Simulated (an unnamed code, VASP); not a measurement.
# Cross-check of TaSe2 (2H-TaSe2 bilayer, AA) between VASP and the unnamed code

Aim: how closely do two programs agree when they are given the same cell, functional and k mesh? Of the first pair: The structure shown is the start of the unnamed-code relaxation below; VASP solves that cell, so the two are compared at the walk's first step.

Method: plane waves, with VASP 6.6.1 beside it; PBE with D3(BJ), in the unnamed code.

**1. Set-up**

The cell holds 6 atoms: 4 Se and 2 Ta. Its edges and angles: a = 3.470 Å, b = 3.470 Å, c = 52.235 Å, α = 90.0°, β = 90.0°, γ = 120.0°. Vacuum lies along c.

**2. The unnamed code: relaxation, PBE with D3(BJ)**

The unnamed code runs on its default PAW (the set named soft_2) files.

The two programs are compared at the cell with which this relaxation starts, whose forces are those of its first step.

Contents of input.yaml:

```yaml
crystal:
  lattice:
    - [3.47, 0.0, 0.0]
    - [-1.735, 3.0051081511, 0.0]
    - [0.0, 0.0, 52.2353743538]
  atoms:
    - { symbol: Se, position: [0.3333333333, 0.6666666667, 0.3981975865] }
    - { symbol: Ta, position: [0.0, 0.0, 0.4342621043], spin: 1.0 }
    - { symbol: Se, position: [0.3333333333, 0.6666666667, 0.4703266221] }
    - { symbol: Se, position: [0.3333333333, 0.6666666667, 0.5296733779] }
    - { symbol: Ta, position: [0.0, 0.0, 0.5657378957], spin: -1.0 }
    - { symbol: Se, position: [0.3333333333, 0.6666666667, 0.6018024135] }
  periodic: [true, true, false]
magnetization:
  spin_polarized: true
kpoints:
  mp_grid: { grid: [12, 12, 1] }
hamiltonian:
  xc: pbe
  dispersion: d3bj
scf:
  occupations: { method: fermi_dirac, width: 0.05 }
  convergence: { dr2_threshold: 1.0e-09 }
relax:
  f_tol: 0.004
  max_steps: 90
  cell: {}
output:
  write_potential: true
  write_density: true
  volumetric_format: npy
```

Command:

```console
$ dft run input.yaml --threads 4 --pin off --max-ram 12288MiB --backend cpu --events-out ev --progress --plain --runs-dir out
```

Numbers of over 12 decimals in the logs are rounded to 6 here.

The program printed:

```text
Warning: relax.cell: scf.convergence.dr2_threshold = 1e-9 eV is looser than the 1.40905046054e-10 eV advised for a relaxation that steers and ends on the stress (1e-10 eV for each atom of the cell: 6, times the square of relax.cell.stress_2d_tol = 0.05 N/m over 20.6 Å (the atoms' height at the walk's start and 5 Å past either face), 2.423e-2 GPa, over a crystal's default 0.05). What an SCF threshold leaves in a stress goes as its square root, and in the free energy as the threshold itself, and one threshold admits the most on a small cell: [figures from the program's tests cut] Set scf.convergence.dr2_threshold to 1.40905046054e-10 eV or tighter. [rest of the remark cut]
Engine: dft, x86_64-unknown-linux-gnu
Pseudopotentials: kind: paw
Pseudopotential: Se, paw, valence charge 16, recommended cutoff 420 eV (normal), Se.paw
Pseudopotential: Ta, paw, valence charge 13, recommended cutoff 420 eV (normal), Ta.paw
Functional definition: PBE
  parameter kappa = 0.804
  parameter beta = 0.066725
  exchange = pbe_x(kappa = kappa, mu = beta*pi^2/3)
  correlation = pbe_c(beta = beta)
Crystal: 6 atoms, lattice volume = 544.696 Å³
Basis set: ecut = 420 eV, 10609 PW (Γ), exchange–correlation on 48×48×720 points (8 copies of the dense FFT grid, shifted against one another)
Bands: 56, of which v1, the nominal top of the filled ones, is band 45 counted from 1 (44 counted from 0)
Symmetry: 6 space group operations
Space group: P3m1 (ITA 156), of the structure as read, at distance tolerance 8.2e-5 Å
Magnetic group: BNS 187.212 (UNI 1442), of the structure as read, at distance tolerance 8.2e-5 Å
k-points: 19 of 144 (time reversal used)
Non-local potential: Se, projectors of the file, l = 0: 2, l = 1: 2, l = 2: 3, l = 3: 1
Non-local potential: Ta, projectors of the file, l = 0: 3, l = 1: 2, l = 2: 2, l = 3: 1
PAW form: soft (Blöchl's): semilocal exchange-correlation on the pseudo side does not see the compensation charge
PAW one-centre angular grid: Se, 590 points (default); XC on 64 Gauss nodes
PAW one-centre angular grid: Ta, 590 points (default); XC on 64 Gauss nodes
Initial density: superposition of atomic densities (neutral atoms: chi_scale 0, normalization atom)
Starting moments: Σ|m| = 2 μB on 2 of 6 sites
Initial wavefunctions: pseudopotential atomic-orbital guess
Functional: x = pbe(κ = 0.804, μ = 0.219515), c = pbe(β = 0.066725)
iter 1 solved again at ethr=2.85e-3 eV; its pass at ethr=3.10e-3 eV (dr2=2.56e0 eV) is discarded
SCF iter   1: F=—  HF=-41747.261105 eV  |F-HF|=—  |Δ(HF+E_count)|=         —  Δρ=9.40e-3 (↑9.40e-3 ↓9.40e-3)  dr2=2.56e0  dr2_m=5.11e-2  M=-0.000 μB ∫|m|=1.603 μB  β_m=0.30  ethr=2.85e-3  ⟨swp⟩=1.9  Hψ=13261  notcnv=0
Mixer restart at iter 1: flushing history
preconditioner: auto → Resta (q_TF=auto, 2.021 Å⁻¹)  ε∞=2.2  [insulator: Δε(μ)=0.159 eV  Ē_g=8.323 eV  σ=0.050 eV  W_gap=0.66  n_scr=32 (ndim 8)  ℏωp=9.3 eV  f_vac=0.724  D(μ)=2.09/eV (n_scr^D=12)  ε∞_Penn≈2.2  vacuum switching on, ρ_ref=5.0e-3 e/Å³]
spin=Collinear: Resta preconditioning applied to the charge; magnetization (m = ρ↑ − ρ↓) channel mixes plain (no charge-response kernel on spin).
SCF iter   2: F=—  HF=-41746.755293 eV  |F-HF|=—  |Δ(HF+E_count)|=   5.06e-1  Δρ=5.77e-3 (↑5.73e-3 ↓5.77e-3)  dr2=7.88e-1  dr2_m=2.57e-2  M=-0.001 μB ∫|m|=1.533 μB  β_m=0.45  ethr=2.84e-3  ⟨swp⟩=3.5  Hψ=3369  notcnv=0
SCF iter   3: F=—  HF=-41746.615026 eV  |F-HF|=—  |Δ(HF+E_count)|=   1.40e-1  Δρ=2.76e-3 (↑2.76e-3 ↓2.76e-3)  dr2=5.14e-1  dr2_m=7.45e-3  M=0.001 μB ∫|m|=1.421 μB  β_m=0.44  ethr=8.75e-4  ⟨swp⟩=3.4  Hψ=4341  notcnv=0  defer=54
SCF iter   4: F=—  HF=-41746.619780 eV  |F-HF|=—  |Δ(HF+E_count)|=   4.75e-3  Δρ=1.87e-3 (↑1.87e-3 ↓1.85e-3)  dr2=4.94e-1  dr2_m=3.17e-3  M=0.002 μB ∫|m|=1.387 μB  β_m=0.36  ethr=5.71e-4  ⟨swp⟩=3.9  Hψ=3429  notcnv=0  defer=64
SCF iter   5: F=—  HF=-41746.621626 eV  |F-HF|=—  |Δ(HF+E_count)|=   1.85e-3  Δρ=1.77e-3 (↑1.21e-3 ↓1.77e-3)  dr2=1.87e0  dr2_m=2.74e-3  M=-0.007 μB ∫|m|=1.300 μB  β_m=0.24  ethr=5.49e-4  ⟨swp⟩=2.9  Hψ=3222  notcnv=0  defer=62  recentre
SCF iter   6: F=—  HF=-41746.600537 eV  |F-HF|=—  |Δ(HF+E_count)|=   2.11e-2  Δρ=1.18e-3 (↑1.18e-3 ↓1.09e-3)  dr2=1.65e-1  dr2_m=2.07e-3  M=0.003 μB ∫|m|=1.346 μB  β_m=0.34  ethr=5.49e-4  ⟨swp⟩=2.8  Hψ=2728  notcnv=0  defer=62
[...]
the starting moments were not kept: the SCF closed with an absolute magnetisation of 8.8e-5 μB, where they sum to 2 μB in size (2 sites). That is at most 0.1 of that sum. Measured as dr2_m measures the in/out step, that magnetisation stands 5.1e-10 eV from none, at or under the dr2_threshold of 1.0e-9 eV: it is no larger than a step whose dr2_m would equal this threshold.
SCF 7 converged in 4 iterations: F = -41747.856623 eV  dr2 = 1.09e-10
relax step   7: F+E_penalty+E_count = -41747.85662305 eV  Δ(F+E_penalty+E_count) = +4.536e-4 eV  max|allowed force component| = 8.967e-4 eV/Å  Δτ_max = 0.0000 Å  P = +0.012 N/m  Ω = 532.335 Å³  fix = [c, alpha, beta]  reactions: c +0.000 N/m  stress off target by 1.22e-2 N/m on what of the cell is left free  SCF on the basis re-selected at this cell (its energy is not comparable with the rows above)  (4 SCF iters)
basis re-selected at this cell: Δ(F+E_penalty+E_count) = +4.536e-4 eV, ΔP = +0.001 N/m vs the last step (what re-selecting the basis moved, of the pressure what is left beyond the Pulay correction that the steps carried, after the strain that the cell walked since its last selection, with what the two solves' SCF thresholds leave and, on support functions, any second-order correction that the steps lacked; it is no m [...]
WARN: The output density's exchange-correlation potential varies sharply where the density is thin. Do not read a vacuum level from v_tot or v_xc, or from such a field of the output density. On a cell that repeats whose density bears no net charge and no dipole along the vacuum's axis use v_es (v_loc + v_h of the components); under efield.dipole_correction with no amplitude use v_es + v_field, which holds any externa [...]
SCF converged after 4 iterations
Magnetization: 0.0000 μB (45.0000 up, 45.0000 down)
Absolute magnetization: 0.0001 μB (∫|ρ↑−ρ↓|, with the PAW one-centre terms)
Spin contamination: 0.0000 ħ² per cell (⟨S²⟩ above its minimum at these occupations)
Per-site moments (μB) at R_I (Å): [(9.408050903578466e-7, 1.073659), (2.1253210220995872e-5, 1.069741), (1.0434482522425468e-6, 1.069741), (-9.878579213554659e-7, 1.069741), (-2.0679641865020183e-5, 1.069741), (-8.968276168297067e-7, 1.073659)]
Free energy (F): -41747.856623 eV
Harris-Foulkes:  -41747.856623 eV  (|F-HF|=2.69e-9)
Internal energy: -41747.813944 eV  (E = F + TS)
E sigma→0 (E₀):  -41747.835284 eV
Entropy (-TS):   -0.042679 eV (-7.113 meV/atom)
Fermi energy:    -5.385146 eV
--- Per-component energies (eV) ---
  E_band       = -3230.268695
  E_kinetic    = 1208.342279
  E_local      = -641997.029936  (includes V_loc(G=0)·N_el)
  E_nonlocal   = -2354.771443
  E_hartree    = 320032.907889
  E_xc         = -855.513270
  E_vxc        = -803.098706  (∫ρ·V_xc dr)
  E_paw        = -24437.941518  (= ΣΔE_a)
  E_vpaw       = 650.475599  (= ΣTr[D̂ρ^β])
  E_aug_tail   = -0.001965  (compensation charges beyond the density's cutoff)
  E_ewald      = 306658.376665
  E_disp       = -2.182645  (pairwise vdW)
  E_smearing   = -0.042679  (= −TS)
  E_closure    = 0.000000  (closes the sum)
  Σ components = -41747.856623   (vs F -41747.856623, Δ=0.00e0)
--- Forces (eV/Å), atoms counted from 1 ---
  atom   1  Se     0.00000000    -0.00000000     0.00084916
  atom   2  Ta    -0.00000000    -0.00000000    -0.00043696
  atom   3  Se     0.00000000    -0.00000000    -0.00089638
  atom   4  Se     0.00000000    -0.00000000     0.00089672
  atom   5  Ta     0.00000000    -0.00000000     0.00043678
  atom   6  Se     0.00000000    -0.00000000    -0.00084919
  max |Σ_I F_I| component: 1.32e-7 eV/Å
--- 2D stress c σ (N/m, compression-positive) ---
        0.012200       0.000000       0.000000
        0.000000       0.012200       0.000000
        0.000000       0.000000       0.000000
  P = ½ c Tr σ = 0.0122 N/m
--- Band table (eV; the first three rows and the last of 38) ---
  k-point 0 ↑: bands = [... 41 lower, -6.2184, -6.1904, -6.1904, -4.9451, -4.3940, -2.1789, -2.1789, -2.1127, ... 7 higher]
  k-point 1 ↑: bands = [... 41 lower, -6.3572, -6.3280, -6.0826, -4.9783, -4.5094, -2.4716, -2.3150, -2.3133, ... 7 higher]
  k-point 2 ↑: bands = [... 41 lower, -6.7431, -6.6495, -6.1547, -5.1688, -4.8886, -2.8865, -2.5418, -2.4063, ... 7 higher]
  k-point 18 ↓: bands = [... 41 lower, -8.1080, -7.4438, -6.8715, -4.7546, -4.6778, -3.1490, -3.1450, -1.9591, ... 7 higher]
  the weakly bound empty levels are not read free of the cell's end (no_gap_told)
--- Relaxed structure (6 steps of the walk, 6 accepted, 1 SCFs on fresh bases) ---
  F+E_penalty+E_count = -41747.85662305 eV   max|allowed force component| = 8.967e-4 eV/Å   (the final SCF, on the basis selected at the relaxed cell)
  cell:  # Å, volume = 532.3349 Å³
    - [3.430400, 0.0, 0]
    - [-1.715200, 2.970814, 0]
    - [0, 0, 52.2353743538]
  atoms:
    - { symbol: Se, position: [0.333333, 0.666667, 0.402351] }
    - { symbol: Ta, position: [4.673709381194994e-19, -2.878355989888597e-17, 0.434682] }
    - { symbol: Se, position: [0.333333, 0.666667, 0.466731] }
    - { symbol: Se, position: [0.333333, 0.666667, 0.533269] }
    - { symbol: Ta, position: [-4.673709210392032e-19, -2.8783559898885975e-17, 0.565318] }
    - { symbol: Se, position: [0.333333, 0.666667, 0.597649] }
```

Run time: 3.1 min. Hardware: 4 threads of Intel Xeon Platinum 8488C (Sapphire Rapids), shared host; peak memory 1.6 GiB.

(Part 1 of 2 ends here.)

[Lines on the potential files, build, host, timing and source positions are cut from VASP's logs without a mark.]

[Logs are printed without paths, hosts, clocks, repeated set-up lines and the standing remarks that a program may print on its own settings, such as how far it seeks lower states.]

[Hosts, paths, dates, database ids (printed as entryN), source tags and the programs' standing remarks are cut or masked in the printed files.]

[VASP runs that did not converge can be left out without a line of their own.]
